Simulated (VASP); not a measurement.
Computed with rev-vdW-DF2, VASP's PBE PAW potentials (set 64) (plane waves; VASP).

The input files of a VASP run:

**POSCAR**
```
As
1.0
  3.6512985715  -1.9091624926  -0.0265917583
  3.6512985715   1.9091624926  -0.0265917583
  2.6760618146   0.0000000000   3.1330945079
As
2
Cartesian
  2.2828945336   0.0000000000   0.7046149183
  7.6957644240   0.0000000000   2.3752960730
```

INCAR:
```
! general
SYSTEM  =As
PREC    =Accurate
ENCUT   =520
LREAL   =.FALSE.
LASPH   =.TRUE.
ICHARG  =11

! electronic loop
EDIFF   =1E-7
NELM    =100
ALGO    =Normal
LMAXMIX =4

! smearing
ISMEAR  =0
SIGMA   =0.05

! functional
GGA     =MK
LUSE_VDW=.TRUE.
AGGAC   =0.0
PARAM1  =0.1234568
PARAM2  =0.7114
ZAB_VDW =-1.8867

! output
LWAVE   =.FALSE.
LCHARG  =.FALSE.
LORBIT  =11
```

**KPOINTS**
```
k-points along high-symmetry lines
12
Line-mode
Reciprocal
  0.000000   0.000000   0.000000 ! GAMMA
  0.500000   0.500000   0.500000 ! T

  0.500000   0.500000   0.500000 ! T
  0.769824   0.230176   0.500000 ! H_2

  0.500000  -0.230176   0.230176 ! H_0
  0.500000   0.000000   0.000000 ! L

  0.500000   0.000000   0.000000 ! L
  0.000000   0.000000   0.000000 ! GAMMA

  0.000000   0.000000   0.000000 ! GAMMA
  0.365088  -0.365088  -0.000000 ! S_0

  0.634912  -0.000000   0.365088 ! S_2
  0.500000  -0.000000   0.500000 ! F

  0.500000  -0.000000   0.500000 ! F
  0.000000   0.000000   0.000000 ! GAMMA
```

POTCAR, in this order: As (PBE.64 set). Program: vasp_std. Read from the step before: CHGCAR.

The resulting files:

**OSZICAR**
```
       N       E                     dE             d eps       ncg     rms          rms(c)
DAV:   1     0.364532863798E+02    0.36453E+02   -0.43065E+03  1512   0.911E+02
DAV:   2    -0.332731965494E+01   -0.39781E+02   -0.38435E+02  2405   0.121E+02
DAV:   3    -0.455590833966E+01   -0.12286E+01   -0.12081E+01  1828   0.259E+01
DAV:   4    -0.456202922496E+01   -0.61209E-02   -0.61199E-02  1943   0.186E+00
DAV:   5    -0.456204587110E+01   -0.16646E-04   -0.16645E-04  1732   0.864E-02
DAV:   6    -0.456204597800E+01   -0.10690E-06   -0.10647E-06  1934   0.589E-03
DAV:   7    -0.456204597841E+01   -0.41547E-09   -0.86013E-09  1684   0.433E-04
   1 F= -.45620460E+01 E0= -.45619709E+01  d E =-.150231E-03
```

OUTCAR:
```
 val. band max:        4.8776787502   @ k =   0.5981   0.4019   0.5000

 cond. band min:       5.0035574744   @ k =   0.5736   0.4264   0.5000



 k-point     1 :       0.0000    0.0000    0.0000
  band No.  band energies     occupation
      1      -9.6241      2.00000
      2      -0.8179      2.00000
      3       2.7717      2.00000
      4       3.1879      2.00000
      5       3.1879      2.00000
      6       7.0363      0.00000
      7       8.0751      0.00000
      8       8.0751      0.00000
      9      11.8479      0.00000

 k-point     2 :       0.0455    0.0455    0.0455
  band No.  band energies     occupation
      1      -9.6050      2.00000
      2      -0.9393      2.00000
      3       2.8594      2.00000
      4       3.1910      2.00000
      5       3.1910      2.00000
      6       7.0377      0.00000
      7       8.0120      0.00000
      8       8.0120      0.00000
      9      11.8713      0.00000

 k-point     3 :       0.0909    0.0909    0.0909
  band No.  band energies     occupation
      1      -9.5481      2.00000
      2      -1.2645      2.00000
      3       3.0828      2.00000
      4       3.2006      2.00000
      5       3.2006      2.00000
      6       7.0416      0.00000
      7       7.8353      0.00000
      8       7.8353      0.00000
      9      11.9140      0.00000

 k-point     4 :       0.1364    0.1364    0.1364
  band No.  band energies     occupation
      1      -9.4545      2.00000
      2      -1.7175      2.00000
      3       3.2174      2.00000
      4       3.2174      2.00000
      5       3.3640      2.00000
      6       7.0448      0.00000
      7       7.5757      0.00000
      8       7.5757      0.00000
      9      11.6458      0.00000

 k-point     5 :       0.1818    0.1818    0.1818
  band No.  band energies     occupation
      1      -9.3263      2.00000
      2      -2.2344      2.00000
      3       3.2422      2.00000
      4       3.2422      2.00000
...
```

The density is held fixed in this step, so its total energy and stress have no physical meaning.

The crystal is As in the a7 structure. It was relaxed first. It comes out metallic, with no gap: the "val. band max" and "cond. band min" lines only give the levels nearest the Fermi level on either side, here at neighbouring k-points of the path, and aren't true band edges.
